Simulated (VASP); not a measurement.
OSZICAR of a VASP run on MgSe (space group F-43m):

### OSZICAR
```
       N       E                     dE             d eps       ncg     rms          rms(c)
DAV:   1     0.662142109513E+01    0.66214E+01   -0.25195E+03  2368   0.212E+02
DAV:   2    -0.217300009989E+02   -0.28351E+02   -0.27099E+02  2888   0.583E+01
DAV:   3    -0.228667593428E+02   -0.11368E+01   -0.11328E+01  2920   0.110E+01
DAV:   4    -0.228718797653E+02   -0.51204E-02   -0.51202E-02  2552   0.796E-01
DAV:   5    -0.228719216065E+02   -0.41841E-04   -0.41841E-04  2936   0.709E-02    0.336E+00
DAV:   6    -0.213953961979E+02    0.14765E+01   -0.58587E-01  2504   0.227E+00    0.239E+00
DAV:   7    -0.213389440549E+02    0.56452E-01   -0.29603E-01  2416   0.133E+00    0.917E-01
DAV:   8    -0.215058775384E+02   -0.16693E+00   -0.14205E-01  2384   0.149E+00    0.527E-01
DAV:   9    -0.213903177745E+02    0.11556E+00   -0.17743E-02  2320   0.568E-01    0.210E-01
DAV:  10    -0.213816977184E+02    0.86201E-02   -0.23800E-03  2640   0.197E-01    0.226E-01
DAV:  11    -0.213888795573E+02   -0.71818E-02   -0.20598E-03  2448   0.161E-01    0.135E-01
DAV:  12    -0.213926730105E+02   -0.37935E-02   -0.47009E-03  2272   0.253E-01    0.823E-02
DAV:  13    -0.213970915007E+02   -0.44185E-02   -0.99510E-04  2280   0.129E-01    0.499E-02
DAV:  14    -0.213968754375E+02    0.21606E-03   -0.36945E-04  2624   0.704E-02    0.102E-01
DAV:  15    -0.213968749511E+02    0.48637E-06   -0.14104E-04  2472   0.450E-02    0.230E-02
DAV:  16    -0.213968046302E+02    0.70321E-04   -0.37847E-05  2448   0.281E-02    0.989E-03
DAV:  17    -0.213968056792E+02   -0.10490E-05   -0.12145E-06  2904   0.426E-03    0.676E-03
DAV:  18    -0.213968036240E+02    0.20552E-05   -0.97848E-09  2248   0.450E-04    0.662E-03
DAV:  19    -0.213968414923E+02   -0.37868E-04   -0.66103E-06  2312   0.118E-02    0.526E-03
DAV:  20    -0.213968542565E+02   -0.12764E-04   -0.80862E-07  2760   0.351E-03    0.449E-03
DAV:  21    -0.213968543733E+02   -0.11686E-06   -0.10821E-07  2568   0.137E-03    0.208E-03
DAV:  22    -0.213968514067E+02    0.29666E-05   -0.67354E-08  2400   0.115E-03    0.352E-04
DAV:  23    -0.213968516703E+02   -0.26359E-06   -0.18692E-08  2648   0.618E-04    0.723E-04
DAV:  24    -0.213968518317E+02   -0.16137E-06   -0.12408E-08  2112   0.435E-04    0.333E-04
DAV:  25    -0.213968533988E+02   -0.15671E-05   -0.47156E-09  1600   0.328E-04    0.662E-05
DAV:  26    -0.213968530348E+02    0.36404E-06   -0.62529E-10  1272   0.112E-04    0.472E-05
DAV:  27    -0.213968530955E+02   -0.60769E-07   -0.15985E-10  1256   0.523E-05
   1 F= -.21396853E+02 E0= -.21396853E+02  d E =-.145920E-25
 imaginary and real dielectric function
```

Task: Which electronic solver shows in the log?

Result: It is blocked Davidson (ALGO = Normal, or the opening steps of other solvers). The INCAR had ALGO = Normal.

Task: Can the final energy be trusted as converged?

Result: The run converged. It stopped with EDIFF = 1E-7, NELM = 100 (r2SCAN meta-GGA, plane waves, VASP's PBE PAW potentials (set 64)).

The structure comes from a computed database's MgSe entry (F-43m); how it stands against other phases isn't given here. The cell used here is at its equilibrium volume at this level, with a residual pressure of only about 0.006 GPa.
